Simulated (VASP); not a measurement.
Level of theory: LDA (Ceperley-Alder, Perdew-Zunger), VASP's LDA PAW potentials (set 64) (plane waves; VASP).

A VASP calculation is set up with these files.

### INCAR
```
! general
SYSTEM   =  TiN
PREC     =  Accurate
ENCUT    =  520
LREAL    =  F
LASPH    =  T

! electronic loop
EDIFF    =  1E-6
NELM     =  100
ALGO     =  Normal
LMAXMIX  =  4

! smearing
ISMEAR   =  1
SIGMA    =  0.1

! ions
IBRION   =  2
NSW      =  60
ISIF     =  3
EDIFFG   =  -0.01

! output
LWAVE    =  F
LCHARG   =  F
```

File KPOINTS:
```
Automatic mesh
0
gamma
14 14 14
0 0 0
```

File POSCAR:
```
TiN
1
    0.0000000000     2.0881107318     2.0881107318
    2.0881107318    -0.0000000000     2.0881107318
    2.0881107318     2.0881107318    -0.0000000000
Ti N
1 1
Direct
  1.0000000000   1.0000000000   0.0000000000
  0.5000000000   0.5000000000   0.5000000000
```

POTCAR, in this order: Ti_sv N (LDA.64 set). Program: vasp_std.

The run wrote:

OSZICAR:
```
       N       E                     dE             d eps       ncg     rms          rms(c)
DAV:   1     0.142954842962E+03    0.14295E+03   -0.89176E+03  2496   0.168E+03
DAV:   2    -0.143194966225E+02   -0.15727E+03   -0.15065E+03  2620   0.420E+02
DAV:   3    -0.261739087789E+02   -0.11854E+02   -0.11669E+02  3012   0.114E+02
DAV:   4    -0.267083841990E+02   -0.53448E+00   -0.52388E+00  3448   0.226E+01
DAV:   5    -0.267257993675E+02   -0.17415E-01   -0.17414E-01  3244   0.341E+00    0.192E+01
DAV:   6    -0.220186758507E+02    0.47071E+01   -0.30823E+01  2960   0.723E+01    0.692E+00
DAV:   7    -0.217100115549E+02    0.30866E+00   -0.32565E+00  2924   0.236E+01    0.524E+00
DAV:   8    -0.217545917896E+02   -0.44580E-01   -0.96275E-01  2688   0.140E+01    0.374E+00
DAV:   9    -0.216737477315E+02    0.80844E-01   -0.21387E-01  2684   0.724E+00    0.101E+00
DAV:  10    -0.216719880468E+02    0.17597E-02   -0.76221E-02  2700   0.424E+00    0.693E-01
DAV:  11    -0.216695193951E+02    0.24687E-02   -0.10718E-02  2648   0.164E+00    0.118E-01
DAV:  12    -0.216694570345E+02    0.62361E-04   -0.98488E-04  3816   0.450E-01    0.406E-02
DAV:  13    -0.216694480164E+02    0.90181E-05   -0.10127E-04  3040   0.139E-01    0.837E-03
DAV:  14    -0.216694481214E+02   -0.10500E-06   -0.34235E-06  2616   0.211E-02
   1 F= -.21669448E+02 E0= -.21669347E+02  d E =-.216694E+02
```

OUTCAR:
```
------------------------ aborting loop because EDIFF is reached ----------------------------------------
  FORCE on cell =-STRESS in cart. coord.  units (eV):
  Direction    XX          YY          ZZ          XY          YZ          ZX
  --------------------------------------------------------------------------------------
  Total       -0.0023614     -0.0023614     -0.0023614     -0.0000000      0.0000000      0.0000000
  in kB       -0.2077737     -0.2077737     -0.2077737     -0.0000000      0.0000000      0.0000000
  external PRESSURE =      -0.2077737 kB  Pullay stress =       0.0000000 kB
  volume of cell :       18.21
      direct lattice vectors                 reciprocal lattice vectors
     0.000000000  2.088110732  2.088110732    -0.239450903  0.239450903  0.239450903
     2.088110732  0.000000000  2.088110732     0.239450903 -0.239450903  0.239450903
     2.088110732  2.088110732  0.000000000     0.239450903  0.239450903 -0.239450903
 POSITION                                       TOTAL-FORCE (eV/Angst)
 -----------------------------------------------------------------------------------
      0.00000      0.00000      0.00000         0.000000      0.000000      0.000000
      2.08811      2.08811      2.08811        -0.000000     -0.000000     -0.000000
 -----------------------------------------------------------------------------------
    total drift:                                0.000000     -0.000000     -0.000000
  FREE ENERGIE OF THE ION-ELECTRON SYSTEM (eV)
  ---------------------------------------------------
  free  energy   TOTEN  =       -21.6694481214 eV

  energy  without entropy=      -21.6691435462  energy(sigma->0) =      -21.66934660

 reached required accuracy - stopping structural energy minimisation
```
(Selected blocks of OUTCAR.)

The compound is TiN in the rock salt structure. It was relaxed first. The start is the result of an earlier pass. The electron count is odd and the run is not spin-polarised, which forces a metal.
